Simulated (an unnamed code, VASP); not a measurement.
# Cross-check of ZnO between VASP and the unnamed code

Wanted: the spread between two codes on one cell, functional and k mesh. The cell is taken from a series of runs on this material, whose earlier steps may have relaxed, scaled, displaced or heated it; both programs get it as it stands.

Calculated with the unnamed code; plane waves, with VASP 6.6.1 beside it; PBEsol.

### 1. Starting point

It takes space group P6_3mc (No. 186, hexagonal). The conventional cell has a = 3.250 Å, b = 3.250 Å, c = 5.207 Å, α = 90.00°, β = 90.00°, γ = 120.00°. Nearest to Zn lie 4 O at 1.98 Å. Nearest to O lie 4 Zn at 1.98 Å. Farther neighbours and most contacts between anions are not listed.

As a file:

```cif
data_structure
_symmetry_space_group_name_H-M 'P 1'
_symmetry_Int_Tables_number 1
_cell_length_a 6.5000
_cell_length_b 6.5000
_cell_length_c 5.2070
_cell_angle_alpha 90.000
_cell_angle_beta 90.000
_cell_angle_gamma 120.000
_cell_volume 190.52
loop_
_atom_site_label
_atom_site_type_symbol
_atom_site_fract_x
_atom_site_fract_y
_atom_site_fract_z
_atom_site_occupancy
Zn1 Zn 0.16667 0.33333 0.00000 1
Zn2 Zn 0.33333 0.16667 0.50000 1
Zn3 Zn 0.16667 0.83333 0.00000 1
Zn4 Zn 0.33333 0.66667 0.50000 1
Zn5 Zn 0.66667 0.33333 0.00000 1
Zn6 Zn 0.83333 0.16667 0.50000 1
Zn7 Zn 0.66667 0.83333 0.00000 1
Zn8 Zn 0.83333 0.66667 0.50000 1
O9 O 0.33333 0.16667 0.12014 1
O10 O 0.16667 0.33333 0.62014 1
O11 O 0.33333 0.66667 0.12014 1
O12 O 0.16667 0.83333 0.62014 1
O13 O 0.83333 0.16667 0.12014 1
O14 O 0.66667 0.33333 0.62014 1
O15 O 0.83333 0.66667 0.12014 1
O16 O 0.66667 0.83333 0.62014 1
```

### 2. The unnamed code: relaxation of cell and atoms, PBEsol

The unnamed code runs on its PAW soft_1 files.

The relaxed volume is the usual yardstick between codes: in a stiff, nearly cubic crystal its relative difference is about their pressure difference at one cell divided by the bulk modulus.

input.yaml

```yaml
crystal:
  lattice:
    - [6.5, 0.0, 0.0]
    - [-3.25, 5.62916512, 0.0]
    - [0.0, 0.0, 5.207]
  atoms:
    - { symbol: Zn, position: [0.16666667, 0.33333333, 0.0] }
    - { symbol: Zn, position: [0.33333333, 0.16666667, 0.5] }
    - { symbol: Zn, position: [0.16666667, 0.83333333, 0.0] }
    - { symbol: Zn, position: [0.33333333, 0.66666667, 0.5] }
    - { symbol: Zn, position: [0.66666667, 0.33333333, 0.0] }
    - { symbol: Zn, position: [0.83333333, 0.16666667, 0.5] }
    - { symbol: Zn, position: [0.66666667, 0.83333333, 0.0] }
    - { symbol: Zn, position: [0.83333333, 0.66666667, 0.5] }
    - { symbol: O, position: [0.33333333, 0.16666667, 0.12014152] }
    - { symbol: O, position: [0.16666667, 0.33333333, 0.62014152] }
    - { symbol: O, position: [0.33333333, 0.66666667, 0.12014152] }
    - { symbol: O, position: [0.16666667, 0.83333333, 0.62014152] }
    - { symbol: O, position: [0.83333333, 0.16666667, 0.12014152] }
    - { symbol: O, position: [0.66666667, 0.33333333, 0.62014152] }
    - { symbol: O, position: [0.83333333, 0.66666667, 0.12014152] }
    - { symbol: O, position: [0.66666667, 0.83333333, 0.62014152] }
kpoints:
  mp_grid: { grid: [5, 5, 5] }
scf:
  occupations: { method: fermi_dirac, width: 0.02 }
hamiltonian:
  xc: pbesol
  pseudopotentials: { kind: paw, paw: { folder: soft_1 }, xc_functional: pbe }
basis:
  ecutwfc: 600
output:
  forces: true
  stress: true
relax:
  f_tol: 0.005
  max_steps: 70
  cell: { stress_tol: 0.02, p_target: 0 }
```

The run is started by

```sh
$ dft run input.yaml --threads 4 --pin off --max-ram 10240MiB --backend cpu --events-out ev --progress --plain --runs-dir out
```

Numbers of over 12 decimals in the logs are rounded to 6 here.

Output:

```text
Engine: dft, aarch64-unknown-linux-gnu
Pseudopotentials: kind: paw
Pseudopotential: Zn, paw, valence charge 12, recommended cutoff 420 eV (normal), soft_1/Zn.paw
Pseudopotential: O, paw, valence charge 6, recommended cutoff 420 eV (normal), soft_1/O.paw
Functional definition: PBEsol
  exchange = pbesol_x
  correlation = pbesol_c
Crystal: 16 atoms, lattice volume = 190.522 Å³
Basis set: ecut = 600 eV, 6375 PW (Γ), exchange–correlation on 108×108×90 points (8 copies of the dense FFT grid, shifted against one another)
Bands: 88, of which v1, the nominal top of the filled ones, is band 72 counted from 1 (71 counted from 0)
Symmetry: 48 space group operations
Space group: P63mc (ITA 186), of the structure as read, at distance tolerance 5.8e-5 Å
k-points: 15 of 125 (time reversal used)
Non-local potential: Zn, projectors of the file, l = 0: 2, l = 1: 2, l = 2: 3, l = 3: 1
Non-local potential: O, projectors of the file, l = 0: 2, l = 1: 2, l = 2: 1
PAW form: soft (Blöchl's): semilocal exchange-correlation on the pseudo side does not see the compensation charge
PAW frozen core: Zn, regenerated for the run's functional, and the local potential with it (the file was generated under x = pbe(κ = 0.804, μ = 0.219515), c = pbe(β = 0.066725))
PAW frozen core: O, regenerated for the run's functional, and the local potential with it (the file was generated under x = pbe(κ = 0.804, μ = 0.219515), c = pbe(β = 0.066725))
PAW one-centre angular grid: Zn, 590 points (default); XC on 64 Gauss nodes
PAW one-centre angular grid: O, 110 points (default); XC on 64 Gauss nodes
Initial density: superposition of atomic densities (chi_scale 0.1, normalization cell, long waves kept (reshape's long-wave potential 0.00 eV rms))
Initial wavefunctions: pseudopotential atomic-orbital guess
Functional: x = pbesol(κ = 0.804, μ = 0.123457), c = pbesol(β = 0.046)
SCF iter   1: F=—  HF=-30740.887587 eV  |F-HF|=—  |Δ(HF+E_count)|=         —  Δρ=1.12e-1  dr2=1.25e1  ethr=3.10e-3  ⟨swp⟩=6.2  Hψ=5647  notcnv=0  defer=17
preconditioner: auto → Resta (q_TF=auto, 2.604 Å⁻¹)  ε∞=6.5  [insulator: Δε(μ)=1.053 eV  Ē_g=13.743 eV  σ=0.020 eV  W_gap=1.00  n_scr=58 (ndim 8)  ℏωp=32.3 eV  f_vac=0.000  D(μ)=0.00/eV (n_scr^D=0)  ε∞_Penn≈6.5]
SCF iter   2: F=—  HF=-30737.545787 eV  |F-HF|=—  |Δ(HF+E_count)|=    3.34e0  Δρ=2.42e-2  dr2=8.03e-1  ethr=3.10e-3  ⟨swp⟩=3.0  Hψ=2680  notcnv=0  defer=141
SCF iter   3: F=—  HF=-30737.084025 eV  |F-HF|=—  |Δ(HF+E_count)|=   4.62e-1  Δρ=1.73e-2  dr2=4.93e-1  ethr=5.58e-4  ⟨swp⟩=2.0  Hψ=2589  notcnv=0  defer=141
SCF iter   4: F=—  HF=-30737.064849 eV  |F-HF|=—  |Δ(HF+E_count)|=   1.92e-2  Δρ=7.68e-3  dr2=7.54e-2  ethr=3.42e-4  ⟨swp⟩=2.0  Hψ=2238  notcnv=0  defer=141
SCF iter   5: F=—  HF=-30737.111719 eV  |F-HF|=—  |Δ(HF+E_count)|=   4.69e-2  Δρ=2.19e-3  dr2=1.21e-2  ethr=5.24e-5  ⟨swp⟩=2.7  Hψ=2614  notcnv=0  defer=141
SCF iter   6: F=—  HF=-30737.111752 eV  |F-HF|=—  |Δ(HF+E_count)|=   3.31e-5  Δρ=9.14e-4  dr2=1.13e-3  ethr=8.43e-6  ⟨swp⟩=2.0  Hψ=2264  notcnv=0  defer=141
SCF iter   7: F=—  HF=-30737.112334 eV  |F-HF|=—  |Δ(HF+E_count)|=   5.82e-4  Δρ=1.76e-4  dr2=3.19e-5  ethr=7.87e-7  ⟨swp⟩=2.0  Hψ=2002  notcnv=0  defer=141
SCF iter   8: F=—  HF=-30737.112312 eV  |F-HF|=—  |Δ(HF+E_count)|=   2.23e-5  Δρ=2.92e-5  dr2=1.92e-6  ethr=2.21e-8  ⟨swp⟩=2.0  Hψ=2131  notcnv=0  defer=141
SCF iter   9: F=-30737.112314 eV  HF=-30737.112314 eV  |F-HF|=2.00e-8  |Δ(HF+E_count)|=   1.69e-6  Δρ=4.93e-6  dr2=4.67e-8  ethr=6.94e-11  ⟨swp⟩=3.1  Hψ=5662  notcnv=0
SCF 1 converged in 9 iterations: F = -30737.112314 eV  dr2 = 4.67e-8
  greatest PAW one-centre occupation: 0.987 electrons in one spin orbital (limit 2), on the Zn atom at site 7 (counted from 0), in its partial waves of l = 2
relax step   1: F+E_penalty+E_count = -30737.11231366 eV  Δ(F+E_penalty+E_count) = +0.000e0 eV  max|allowed force component| = 3.348e-2 eV/Å  Δτ_max = 0.0000 Å  P = -1.457 GPa  Ω = 190.522 Å³  (9 SCF iters, dr2 threshold 1.00e-7 eV, accepted)
[...]
relax step   4: F+E_penalty+E_count = -30737.12435664 eV  Δ(F+E_penalty+E_count) = +3.690e-4 eV  max|allowed force component| = 1.351e-3 eV/Å  Δτ_max = 0.0000 Å  P = +0.018 GPa  Ω = 188.557 Å³  stress off target by 2.01e-2 GPa  SCF on the basis re-selected at this cell (its energy is not comparable with the rows above)  (7 SCF iters)
[...]
relax step   5: F+E_penalty+E_count = -30737.12435421 eV  Δ(F+E_penalty+E_count) = +2.423e-6 eV  max|allowed force component| = 1.040e-3 eV/Å  Δτ_max = 0.0001 Å  P = -0.000 GPa  Ω = 188.581 Å³  energy of the carried Pulay correction = -4.755e-6 eV  (5 SCF iters, dr2 threshold 1.01e-9 eV, accepted)
[...]
relax step   6: F+E_penalty+E_count = -30737.12436224 eV  Δ(F+E_penalty+E_count) = -8.028e-6 eV  max|allowed force component| = 1.042e-3 eV/Å  Δτ_max = 0.0000 Å  P = -0.000 GPa  Ω = 188.581 Å³  stress off target by 3.92e-3 GPa  SCF on the basis re-selected at this cell (its energy is not comparable with the rows above)  (5 SCF iters)
basis re-selected at this cell: Δ(F+E_penalty+E_count) = -8.028e-6 eV, ΔP = -0.000 GPa vs the last step (what re-selecting the basis moved, of the pressure what is left beyond the Pulay correction that the steps carried, after the strain that the cell walked since its last selection, with what the two solves' SCF thresholds leave and, on support functions, any second-order correction that the steps lacked; it is no m [...]
SCF converged after 5 iterations
Free energy (F): -30737.124362 eV
Harris-Foulkes:  -30737.124362 eV  (|F-HF|=0.00e0)
Internal energy: -30737.124362 eV  (E = F + TS)
E sigma→0 (E₀):  -30737.124362 eV
Fermi energy:    7.526452 eV
--- Per-component energies (eV) ---
  E_band       = 246.970428
  E_kinetic    = 2515.714065
  E_local      = -17701.780939  (includes V_loc(G=0)·N_el)
  E_nonlocal   = 7039.858352
  E_hartree    = 6631.492767
  E_xc         = -1180.537997
  E_vxc        = -1127.687016  (∫ρ·V_xc dr)
  E_paw        = -16159.484933  (= ΣΔE_a)
  E_vpaw       = -3742.121238  (= ΣTr[D̂ρ^β])
  E_aug_tail   = 0.001674  (compensation charges beyond the density's cutoff)
  E_ewald      = -11889.048502
  E_core_change = 6.661150  (= ΣΔE_core)
  E_smearing   = -0.000000  (= −TS)
  E_closure    = -0.000000  (closes the sum)
  Σ components = -30737.124362   (vs F -30737.124362, Δ=0.00e0)
--- Forces (eV/Å), atoms counted from 1 ---
  atom   1  Zn     0.00000000     0.00000000     0.00104215
  atom   2  Zn     0.00000000    -0.00000000     0.00104215
  atom   3  Zn     0.00000000     0.00000000     0.00104215
  atom   4  Zn     0.00000000    -0.00000000     0.00104215
  atom   5  Zn    -0.00000000     0.00000000     0.00104215
  atom   6  Zn     0.00000000    -0.00000000     0.00104215
  atom   7  Zn    -0.00000000     0.00000000     0.00104215
  atom   8  Zn    -0.00000000    -0.00000000     0.00104215
  atom   9  O      0.00000000    -0.00000000    -0.00104223
  atom  10  O     -0.00000000     0.00000000    -0.00104223
  atom  11  O     -0.00000000    -0.00000000    -0.00104223
  atom  12  O      0.00000000     0.00000000    -0.00104223
  atom  13  O      0.00000000    -0.00000000    -0.00104223
  atom  14  O      0.00000000     0.00000000    -0.00104223
  atom  15  O      0.00000000    -0.00000000    -0.00104223
  atom  16  O      0.00000000     0.00000000    -0.00104223
  max |Σ_I F_I| component: 6.03e-7 eV/Å
--- Stress (GPa, compression-positive) ---
       -0.002469      -0.000000      -0.000000
        0.000000      -0.002469      -0.000000
       -0.000000      -0.000000       0.003924
  P = ⅓ Tr σ = -0.0003 GPa (-0.003 kbar)
--- Relaxed structure (4 steps of the walk, 4 accepted, 2 SCFs on fresh bases) ---
  F+E_penalty+E_count = -30737.12436224 eV   max|allowed force component| = 1.042e-3 eV/Å   (the final SCF, on the basis selected at the relaxed cell)
  cell:  # Å, volume = 188.5807 Å³
    - [6.461523, 0, 0]
    - [-3.230761, 5.595843, -4.463318524177849e-19]
    - [0, -4.128587286119744e-19, 5.215511]
  atoms:
    - { symbol: Zn, position: [0.166667, 0.333333, -0.000477574] }
    - { symbol: Zn, position: [0.333333, 0.166667, 0.499522] }
    - { symbol: Zn, position: [0.166667, 0.833333, -0.000477574] }
    - { symbol: Zn, position: [0.333333, 0.666667, 0.499522] }
    - { symbol: Zn, position: [0.666667, 0.333333, -0.000477574] }
    - { symbol: Zn, position: [0.833333, 0.166667, 0.499522] }
    - { symbol: Zn, position: [0.666667, 0.833333, -0.000477574] }
    - { symbol: Zn, position: [0.833333, 0.666667, 0.499522] }
    - { symbol: O, position: [0.333333, 0.166667, 0.120619] }
    - { symbol: O, position: [0.166667, 0.333333, 0.620619] }
    - { symbol: O, position: [0.333333, 0.666667, 0.120619] }
    - { symbol: O, position: [0.166667, 0.833333, 0.620619] }
    - { symbol: O, position: [0.833333, 0.166667, 0.120619] }
    - { symbol: O, position: [0.666667, 0.333333, 0.620619] }
    - { symbol: O, position: [0.833333, 0.666667, 0.120619] }
    - { symbol: O, position: [0.666667, 0.833333, 0.620619] }
```

Together with a second run for the bands and any earlier pass of the relaxation (not shown), it took 79 s on 4 threads of Arm Neoverse V2, shared host.

(Part 1 of 2 ends here.)

[Lines on the potential files, build, host, timing and source positions are cut from VASP's logs without a mark.]

[Logs are printed without paths, hosts, clocks, repeated set-up lines and the standing remarks that a program may print on its own settings, such as how far it seeks lower states.]

[Hosts, paths, dates, database ids (printed as entryN), source tags and the programs' standing remarks are cut or masked in the printed files.]

[VASP runs that did not converge can be left out without a line of their own.]
